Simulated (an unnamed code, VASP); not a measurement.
## Two plane-wave programs on Te2Pd

```xyz
3
Lattice="3.9681 0.0000 0.0000 -1.9841 3.4365 0.0000 0.0000 0.0000 32.0000" Properties=species:S:1:pos:R:3 pbc="T T T"
Pd    0.0000    0.0000   16.0000
Te    0.0000    2.2910   17.4034
Te    1.9841    1.1455   14.5966
```

The cell was built by a generator and needn't be a form met in nature.

Alike in both runs: functional PBE; dispersion D3(BJ); k mesh 12 × 12 × 1; occupations gaussian, width 0.01 eV; no spin polarisation.

The unnamed code relaxed the structure, and its values are those at the end. VASP's run is a single point on that final structure, the one shown.

|  | VASP | unnamed code |
| --- | --- | --- |
| version | VASP 6.6.1 | unnamed code |
| potentials or method | VASP PAW PBE potentials, release 64 (Pd, Te) | scalar-relativistic, plane waves, PAW |
| plane-wave cutoff (eV) | 520 | 420 |
| valence electrons in the cell | 22 | 50 |

The unnamed code gave:

| Item | Value |
| --- | --- |
| gap on the k mesh at the Fermi level (eV) | 0.15 |
| least direct gap on the mesh (eV) | 0.82 |
| rms of the force components (eV/Å) | 0.000 |

Estimate VASP's values.

gap on the k mesh at the Fermi level (eV): 0.15; least direct gap on the mesh (eV): 0.82; rms of the force components (eV/Å): 0.007.

The two sets of potentials don't hold the same shells in valence.

Caveats: spin-orbit coupling is left out, which moves the levels of the heavy elements. PBE gaps usually lie below the measured ones, often by a third to a half.
